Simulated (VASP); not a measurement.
# ZrCdSeSCl2 in VASP: single point with PBE+D3(BJ)

Aim: the single point of ZrCdSeSCl2 with PBE+D3(BJ).

Everything below comes from runs of VASP 6.6.1. Logs are shortened: lines on timing, memory, paths and dates and some standing lists are left out, and cuts for length are marked.

## 1. The cell of the first run

The cell holds a slab with vacuum, 6 atoms: a = 3.749 Å, b = 3.749 Å, c = 47.391 Å, α = 90.00°, β = 90.00°, γ = 120.00°.

## 2. Single point, PBE+D3(BJ)

File INCAR:

```
SYSTEM = ZrCdSeSCl2
PREC     = Accurate       ! precision mode
ENCUT    = 520            ! plane-wave cutoff, eV
EDIFF    = 1E-6           ! SCF threshold, eV
ISMEAR   = -1             ! smearing method
SIGMA    = 0.05           ! smearing width, eV
LREAL    = .FALSE.        ! projectors in reciprocal space
LASPH    = .TRUE.         ! aspherical terms in the spheres
NELM     = 100            ! most SCF steps
ALGO     = Normal         ! electronic algorithm
ISIF     = 2              ! what is computed and relaxed
LWAVE    = .FALSE.        ! write WAVECAR
LCHARG   = .FALSE.        ! write CHGCAR
LDIPOL   = .TRUE.       
IDIPOL   = 3            
DIPOL    = 0.5 0.5 0.492
GGA      = PE             ! functional
IVDW     = 12             ! dispersion correction
NBANDS   = 34             ! bands
```

File KPOINTS:

```
Automatic mesh
0
G
  12 12 1
  0 0 0
```

File POSCAR:

```
ZrCdSeSCl2
1.0
    3.7494928836      0.0000000000      0.0000000000
   -1.8747464418      3.2471560885      0.0000000000
    0.0000000000      0.0000000000     47.3911121605
Cl Cd Se Zr S
2 1 1 1 1
Direct
    0.6666666667      0.3333333333      0.3961169066
    0.3333333333      0.6666666667      0.4595332937
    0.0000000000      0.0000000000      0.4278985507
    0.0000000000      0.0000000000      0.5245287062
    0.3333333333      0.6666666667      0.5587979049
    0.6666666667      0.3333333333      0.5878302111
```

Potentials or basis: VASP PAW PBE potentials, release 64 (Cl, Cd, Se, Zr_sv, S).

Run with:

```console
$ cat potpaw_PBE.64/Cl/POTCAR potpaw_PBE.64/Cd/POTCAR potpaw_PBE.64/Se/POTCAR potpaw_PBE.64/Zr_sv/POTCAR potpaw_PBE.64/S/POTCAR > POTCAR
$ mpirun -np 1 vasp_std > vasp.out
```

OUTCAR:

```text
SYSTEM = ZrCdSeSCl2
   PREC = Accurate
   ENCUT = 520
   EDIFF = 1E-6
   ISMEAR = -1
   LREAL = .FALSE.
   LASPH = .TRUE.
   NELM = 100
   ISIF = 2
   GGA = PE
   IVDW = 12
 IVDW          = 12

 ion  position               nearest neighbor table
   1  0.667  0.333  0.396-   3 2.64   3 2.64   3 2.64
   2  0.333  0.667  0.460-   3 2.63   3 2.63   3 2.63
   3  0.000  0.000  0.428-   2 2.63   2 2.63   2 2.63   1 2.64   1 2.64   1 2.64
   4  0.000  0.000  0.525-   5 2.71   5 2.71   5 2.71
   5  0.333  0.667  0.559-   6 2.57   6 2.57   6 2.57   4 2.71   4 2.71   4 2.71
   6  0.667  0.333  0.588-   5 2.57   5 2.57   5 2.57

  LATTYP: Found a hexagonal cell.
 ALAT       =     3.7494928836
 C/A-ratio  =    12.6393391404

  Lattice vectors:

 A1 = (   3.7494928836,   0.0000000000,   0.0000000000)
 A2 = (  -1.8747464418,   3.2471560885,   0.0000000000)
 A3 = (   0.0000000000,   0.0000000000,  47.3911121605)

Analysis of symmetry for initial positions (statically):
=====================================================================
 Subroutine PRICEL returns:
 Original cell was already a primitive cell.

 Routine SETGRP: Setting up the symmetry group for a
 hexagonal supercell.

 Subroutine GETGRP returns: Found  6 space group operations
 (whereof  6 operations were pure point group operations)
 out of a pool of 24 trial point group operations.

The static configuration has the point symmetry C_3v.

Analysis of symmetry for dynamics (positions and initial velocities):
=====================================================================
 Subroutine PRICEL returns:
 Original cell was already a primitive cell.

 Routine SETGRP: Setting up the symmetry group for a
 hexagonal supercell.

 Subroutine GETGRP returns: Found  6 space group operations
 (whereof  6 operations were pure point group operations)
 out of a pool of 24 trial point group operations.

The dynamic configuration has the point symmetry C_3v.

 Subroutine INISYM returns: Found  6 space group operations
 (whereof  6 operations are pure point group operations),
 and found     1 'primitive' translations

----------------------------------------------------------------------------------------

                                     Primitive cell

  volume of cell :     576.9957

  direct lattice vectors                    reciprocal lattice vectors
     3.749492884  0.000000000  0.000000000     0.266702733  0.153980895  0.000000000
[... 98 lines left out ...]
   PSTRESS=    0.0 pullay stress
   NELECT =      50.0000    total number of electrons
   NUPDOWN=      -1.0000    fix difference up-down
   EMIN   =  10.00;   EMAX   =-10.00  energy-range for DOS
   EFERMI =   0.00;   METHOD = LEGACY
   ISMEAR =    -1;   SIGMA  =   0.05  broadening in eV -4-tet -1-fermi 0-gaus
   EFERMI_NEDOS =   21; number of points for ismear=-14 and -15
   IALGO  =     38    algorithm
   IMIX   =      4    mixing-type and parameters
     AMIX     =   0.40;   BMIX     =  1.00
     AMIX_MAG =   1.60;   BMIX_MAG =  1.00
  volume/ion in A,a.u.               =      96.17       648.96
  Fermi-wavevector in a.u.,A,eV,Ry     =   0.724448  1.369008  7.140679  0.524825
  Thomas-Fermi vector in A             =   1.814920
   LORBIT       =      0    0 simple, 1 ext, 2 COOP (PROOUT), +10 PAW based schemes
   GGA     = PE    functional components
   LHFCALC =     F    Hartree Fock is set to
   AEXX    =    0.0000 exact exchange contribution
   IVDW    =    12    specifies the selected vdW correction
   LEPSILON=     F    determine dielectric tensor
   LRPA    =     F    only Hartree local field effects (RPA)
 non-spin polarized calculation
  energy-cutoff  :      520.00
  volume of cell :      577.00
 maximum number of plane-waves:     15602
 NGX is ok and might be reduce to    28
   NGX = 13   NGY = 13   NGZ =177

 dipolmoment           0.000000      0.000000      0.000055 electrons x Angstroem

 number of electron      50.0000005 magnetization

 dipolmoment           0.000000      0.000000     -0.003267 electrons x Angstroem

 Free energy of the ion-electron system (eV)
  ---------------------------------------------------
  ext. energy  EPLUGINS =         0.00000000
  ---------------------------------------------------
  free energy    TOTEN  =       -28.11098464 eV

  energy without entropy =      -28.11096878  energy(sigma->0) =      -28.11097671

 E-fermi :  -3.2509     XC(G=0):  -2.5560

 val. band max:       -3.6223481067   @ k =   0.0000   0.0000   0.0000
 cond. band min:      -2.8273059047   @ k =   0.5000   0.0000   0.0000
 fundamental gap:      0.7950422020
 Fermi energy:        -3.2508839473

 k-point     1 :       0.0000    0.0000    0.0000
  band No.  band energies     occupation
      1     -52.8955      2.00000
      2     -30.9418      2.00000
      3     -30.8188      2.00000
      4     -30.8188      2.00000
      5     -19.3094      2.00000
      6     -18.7994      2.00000
[... 692 lines left out ...]
     33       2.6681      0.00000
     34       4.2965      0.00000

------------------------ aborting loop because EDIFF is reached ----------------------------------------

 vacuum level on the upper side and lower side of the slab       (xc-potential included)        -0.120        -0.030

 Edisp (eV)   -1.54242

 E8    (eV) :    -0.6627

  FORCE on cell =-STRESS in cart. coord.  units (eV):
  Direction    XX          YY          ZZ          XY          YZ          ZX
  --------------------------------------------------------------------------------------
  -------------------------------------------------------------------------------------
  Total       0.12469     0.12469     0.14216     0.00000     0.00000    -0.00000
  in kB       0.34624     0.34624     0.39474     0.00000     0.00000    -0.00000
  external pressure =        0.36 kB  Pullay stress =        0.00 kB

 VOLUME and BASIS-vectors are now :
 -----------------------------------------------------------------------------
  energy-cutoff  :      520.00
  volume of cell :      577.00
      direct lattice vectors                 reciprocal lattice vectors
     3.749492884  0.000000000  0.000000000     0.266702733  0.153980895  0.000000000
    -1.874746442  3.247156089  0.000000000     0.000000000  0.307961790  0.000000000
     0.000000000  0.000000000 47.391112161     0.000000000  0.000000000  0.021101003

 POSITION                                       TOTAL-FORCE (eV/Angst)
 -----------------------------------------------------------------------------------
      1.87475      1.08239     18.77242         0.000000     -0.000000     -0.044162
     -0.00000      2.16477     21.77779         0.000000      0.000000      0.041724
      0.00000      0.00000     20.27859         0.000000      0.000000      0.000290
      0.00000      0.00000     24.85800         0.000000      0.000000     -0.014753
     -0.00000      2.16477     26.48205        -0.000000      0.000000      0.005546
      1.87475      1.08239     27.85793         0.000000      0.000000      0.011355
 -----------------------------------------------------------------------------------
    total drift:                                0.000000     -0.000000     -0.000325

  FREE ENERGIE OF THE ION-ELECTRON SYSTEM (eV)
  ---------------------------------------------------
  free  energy   TOTEN  =       -29.6534079958 eV

  energy  without entropy=      -29.6533921370  energy(sigma->0) =      -29.65340007

 vacuum level on the upper side and lower side of the slab         2.173         2.248
```

stdout:

```text
POSCAR found type information on POSCAR ClCdSeZrS
 POSCAR found :  5 types and       6 ions
 scaLAPACK will be used
 LDA part: xc-table for (Slater+PW92), standard interpolation
 POSCAR, INCAR and KPOINTS ok, starting setup
 FFT: planning ... GRIDC
 FFT: planning ... GRID_SOFT
 FFT: planning ... GRID
 WAVECAR not read
 entering main loop
```

Wall time 34 min (1 thread of AMD EPYC 7R43 (Zen 3), shared host); peak memory 0.86 GiB.

Results:

* Free energy: -29.6534 eV
* Largest force: 0.044 eV/Å
* Band gap on the k mesh: 0.80 eV (least direct gap 1.29 eV)
* Dispersion energy per atom: -0.257 eV

Forces on the atoms (eV/Å):
```
Cl   0.000  0.000 -0.044
Cl   0.000  0.000  0.042
Cd   0.000  0.000  0.000
Se   0.000  0.000 -0.015
Zr   0.000  0.000  0.006
S    0.000  0.000  0.011
```

Levels at points of the mesh, in eV from the valence-band top:
```csv
k point,band 23,band 24,band 25,band 26,band 27,band 28
"(0.00, 0.00, 0.00)",-0.95,0.00,0.00,1.29,1.29,1.99
"(0.50, 0.00, 0.00)",-2.12,-1.39,-1.01,0.79,2.80,2.84
```

Caveat: semilocal functionals underestimate gaps, and a narrow one can read as zero.
